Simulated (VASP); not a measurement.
Method: PBE GGA, VASP's PBE PAW potentials (set 64) (plane waves; VASP).

A VASP calculation is set up with these files.

POSCAR:
```
B
1
    4.4145430792    -2.4499992755     0.0000279648
    4.4145430792     2.4499992755     0.0000279648
    3.0548074594     0.0000000000     4.0198048743
B
12
Direct
  0.0102177525   0.6541468076   0.0102177525
  0.0102177525   0.0102177525   0.6541468076
  0.6541468076   0.0102177525   0.0102177525
  0.9897822475   0.3458531924   0.9897822475
  0.9897822475   0.9897822475   0.3458531924
  0.3458531924   0.9897822475   0.9897822475
  0.2210497994   0.6306951252   0.2210497994
  0.2210497994   0.2210497994   0.6306951252
  0.6306951252   0.2210497994   0.2210497994
  0.7789502006   0.3693048748   0.7789502006
  0.7789502006   0.7789502006   0.3693048748
  0.3693048748   0.7789502006   0.7789502006
```

INCAR:
```
SYSTEM=B
LWAVE=F
ISMEAR=0
GGA=PE
NELM=100
LCHARG=F
LREAL=F   # projection in real space or not
LASPH=T   # aspherical one-centre terms
LORBIT=11
ALGO=Normal   # blocked Davidson
ENCUT=520   # plane-wave cut-off (eV)
SIGMA=0.05
ICHARG=11   # fixed density
EDIFF=1E-7   # SCF stop (eV)
PREC=Accurate
```

File KPOINTS:
```
k-points along high-symmetry lines
12
Line-mode
Reciprocal
  0.000000   0.000000   0.000000 ! GAMMA
  0.500000   0.500000   0.500000 ! T

  0.500000   0.500000   0.500000 ! T
  0.757053   0.242947   0.500000 ! H_2

  0.500000  -0.242947   0.242947 ! H_0
  0.500000   0.000000   0.000000 ! L

  0.500000   0.000000   0.000000 ! L
  0.000000   0.000000   0.000000 ! GAMMA

  0.000000   0.000000   0.000000 ! GAMMA
  0.371474  -0.371474   0.000000 ! S_0

  0.628526   0.000000   0.371474 ! S_2
  0.500000   0.000000   0.500000 ! F

  0.500000   0.000000   0.500000 ! F
  0.000000   0.000000   0.000000 ! GAMMA
```

POTCAR, in this order: B (PBE.64 set). Program: vasp_std. Read from the step before: CHGCAR.

Output of the run:

OSZICAR:
```
       N       E                     dE             d eps       ncg     rms          rms(c)
DAV:   1     0.808486799955E+02    0.80849E+02   -0.16970E+04  4200   0.131E+03
DAV:   2    -0.751149382779E+02   -0.15596E+03   -0.15004E+03  5509   0.234E+02
DAV:   3    -0.806870413930E+02   -0.55721E+01   -0.55255E+01  5556   0.414E+01
DAV:   4    -0.807361951128E+02   -0.49154E-01   -0.49094E-01  5168   0.412E+00
DAV:   5    -0.807367571741E+02   -0.56206E-03   -0.56185E-03  5496   0.406E-01
DAV:   6    -0.807367689695E+02   -0.11795E-04   -0.11793E-04  5286   0.545E-02
DAV:   7    -0.807367693086E+02   -0.33903E-06   -0.33890E-06  5482   0.811E-03
DAV:   8    -0.807367693198E+02   -0.11278E-07   -0.11217E-07  4451   0.133E-03
   1 F= -.80736769E+02 E0= -.80736769E+02  d E =-.601272E-11
```

### OUTCAR
```
 val. band max:        5.9052637384   @ k =   0.5000   0.5000   0.5000

 cond. band min:       7.3786036696   @ k =   0.5000   0.0000   0.5000



 k-point     1 :       0.0000    0.0000    0.0000
  band No.  band energies     occupation
      1     -10.2704      2.00000
      2      -4.5377      2.00000
      3      -4.2830      2.00000
      4      -4.2830      2.00000
      5      -3.2131      2.00000
      6      -2.5652      2.00000
      7      -2.5652      2.00000
      8      -2.2738      2.00000
      9      -0.6038      2.00000
     10      -0.4859      2.00000
     11      -0.4859      2.00000
     12       0.3704      2.00000
     13       1.4757      2.00000
     14       1.4757      2.00000
     15       4.5297      2.00000
     16       5.0668      2.00000
     17       5.0668      2.00000
     18       5.5498      2.00000
     19       7.4049      0.00000
     20      10.4415      0.00000
     21      10.4415      0.00000
     22      10.6322      0.00000
     23      10.6322      0.00000
     24      12.2947      0.00000
     25      13.7274      0.00000

 k-point     2 :       0.0455    0.0455    0.0455
  band No.  band energies     occupation
      1     -10.2617      2.00000
      2      -4.6149      2.00000
      3      -4.2877      2.00000
      4      -4.2877      2.00000
      5      -3.2300      2.00000
      6      -2.5634      2.00000
      7      -2.5634      2.00000
      8      -2.1960      2.00000
      9      -0.5799      2.00000
     10      -0.5000      2.00000
     11      -0.5000      2.00000
     12       0.3927      2.00000
     13       1.5315      2.00000
     14       1.5315      2.00000
     15       4.5122      2.00000
     16       5.0175      2.00000
     17       5.0175      2.00000
     18       5.5562      2.00000
     19       7.4053      0.00000
     20      10.4346      0.00000
     21      10.4346      0.00000
     22      10.6260      0.00000
     23      10.6260      0.00000
     24      12.3197      0.00000
...
```

The density is held fixed in this step, so its total energy and stress have no physical meaning.

The compound is B in the alpha structure. It was relaxed first.
